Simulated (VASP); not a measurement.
Consider the following.

```
CELL_PARAMETERS angstrom
      0.00000     7.83395     7.83395
      7.83395     0.00000     7.83395
      7.83395     7.83395     0.00000
ATOMIC_POSITIONS crystal
  Mg 0.00000 0.00000 0.00000
  Mg 0.00000 0.00000 0.33333
  Mg 0.00000 0.00000 0.66667
  Mg 0.00000 0.33333 0.00000
  Mg 0.00000 0.33333 0.33333
  Mg 0.00000 0.33333 0.66667
  Mg 0.00000 0.66667 0.00000
  Mg 0.00000 0.66667 0.33333
  Mg 0.00000 0.66667 0.66667
  Mg 0.33333 0.00000 0.00000
  Mg 0.33333 0.00000 0.33333
  Mg 0.33333 0.00000 0.66667
  Mg 0.33333 0.33333 0.00000
  Mg 0.33333 0.33333 0.33333
  Mg 0.33333 0.66667 0.00000
  Mg 0.33333 0.66667 0.33333
  Mg 0.33333 0.66667 0.66667
  Mg 0.66667 0.00000 0.00000
  Mg 0.66667 0.00000 0.33333
  Mg 0.66667 0.00000 0.66667
  Mg 0.66667 0.33333 0.00000
  Mg 0.66667 0.33333 0.33333
  Mg 0.66667 0.33333 0.66667
  Mg 0.66667 0.66667 0.00000
  Mg 0.66667 0.66667 0.33333
  Mg 0.66667 0.66667 0.66667
  S  0.16667 0.16667 0.16667
  S  0.16667 0.16667 0.50000
  S  0.16672 0.16236 0.83837
  S  0.16667 0.50000 0.16667
  S  0.16516 0.49804 0.50659
  S  0.16706 0.50223 0.83712
  S  0.16667 0.83333 0.16667
  S  0.16667 0.83333 0.50000
  S  0.16667 0.83333 0.83333
  S  0.50000 0.16667 0.16667
  S  0.49855 0.16226 0.49966
  S  0.50277 0.16809 0.83620
  S  0.50000 0.50000 0.16667
  S  0.49809 0.50448 0.49822
  S  0.50000 0.50000 0.83333
  S  0.50000 0.83333 0.16667
  S  0.50000 0.83333 0.50000
  S  0.50000 0.83333 0.83333
  S  0.83333 0.16667 0.16667
  S  0.83333 0.16667 0.50000
  S  0.83333 0.16667 0.83333
  S  0.83333 0.50000 0.16667
  S  0.83333 0.50000 0.50000
  S  0.83333 0.50000 0.83333
  S  0.83333 0.83333 0.16667
  S  0.83333 0.83333 0.50000
  S  0.83333 0.83333 0.83333
```
Cell charge +1.

All values below come from PBE GGA, VASP's PBE PAW potentials (set 64) (plane waves; VASP). Numerical set-up: PREC = Normal, LREAL = Auto, ISYM = 0, NELECT = 213.0, EDIFF = 1E-5, 400 eV cut-off, 1×1×1 Γ-centred mesh, Gaussian smearing of 0.050 eV, potentials Mg S. The cell's moment is fixed at 1 μB (NUPDOWN = 1). The vacancy holds three holes in this charge state, so a high-spin state of 3 μB may lie lower and relax differently.

The cell is charged, with a uniform compensating background. The supercell is sampled at Γ alone, which is coarse: total energies, pressure and levels can be off, energies of defects by several tenths of an eV. The run has a spin-polarised start.

Task: The ions are relaxed. Which structure does the run end with?

Result: 
```
CELL_PARAMETERS angstrom
      0.00000     7.83395     7.83395
      7.83395     0.00000     7.83395
      7.83395     7.83395     0.00000
ATOMIC_POSITIONS crystal
  Mg 0.99971 0.99966 0.00065
  Mg 0.99939 0.99969 0.33299
  Mg 0.99938 0.99982 0.66775
  Mg 0.00543 0.33333 0.99499
  Mg 0.99940 0.33455 0.33302
  Mg 0.00520 0.33261 0.66768
  Mg 0.99946 0.66724 0.00065
  Mg 0.00024 0.66608 0.33432
  Mg 0.00506 0.66154 0.66761
  Mg 0.33393 0.00517 0.99506
  Mg 0.33444 0.99966 0.33306
  Mg 0.33300 0.00485 0.66722
  Mg 0.33359 0.33336 0.99533
  Mg 0.33314 0.33312 0.33917
  Mg 0.33222 0.66710 0.00051
  Mg 0.33302 0.66153 0.33876
  Mg 0.33326 0.66165 0.66679
  Mg 0.66711 0.99996 0.00011
  Mg 0.66683 0.99965 0.33308
  Mg 0.66112 0.00551 0.66695
  Mg 0.66706 0.33217 0.00055
  Mg 0.66090 0.33323 0.33887
  Mg 0.66149 0.33376 0.66651
  Mg 0.66703 0.66688 0.00062
  Mg 0.66664 0.66693 0.33298
  Mg 0.66727 0.66718 0.66545
  S  0.16675 0.16664 0.16691
  S  0.16636 0.16654 0.50035
  S  0.16007 0.15932 0.84109
  S  0.16819 0.49844 0.16754
  S  0.16041 0.50561 0.49506
  S  0.15986 0.50695 0.84113
  S  0.16819 0.83260 0.16752
  S  0.16642 0.83357 0.50024
  S  0.16833 0.83349 0.83192
  S  0.49836 0.16830 0.16680
  S  0.50674 0.15922 0.49365
  S  0.50701 0.16021 0.84029
  S  0.49964 0.49978 0.16711
  S  0.50654 0.50682 0.49338
  S  0.50019 0.50031 0.83327
  S  0.49839 0.83360 0.16650
  S  0.49833 0.83312 0.50154
  S  0.50013 0.83339 0.83359
  S  0.83315 0.16808 0.16697
  S  0.83273 0.16698 0.50000
  S  0.83361 0.16828 0.83180
  S  0.83312 0.49856 0.16689
  S  0.83352 0.49853 0.50157
  S  0.83335 0.49981 0.83391
  S  0.83336 0.83338 0.16642
  S  0.83361 0.83283 0.50164
  S  0.83334 0.83354 0.83172
```
Cell charge +1. The cell ends with 1.00 μB, on the first 30 sites 0.00 0.00 0.00 0.00 0.00 0.00 0.00 0.00 0.00 0.00 0.00 0.00 0.00 0.00 0.00 0.00 0.00 0.00 0.00 0.00 0.00 0.00 0.00 0.00 0.00 0.00 0.02 0.02 0.04 0.02 μB.

Task: How much energy does the relaxation gain?

Result: The energy (σ→0) changes by -3.9 meV/atom, in 7 ionic steps.

The cell is a 3×3×3 supercell of rock-salt MgS with one Mg vacancy, charge +1.
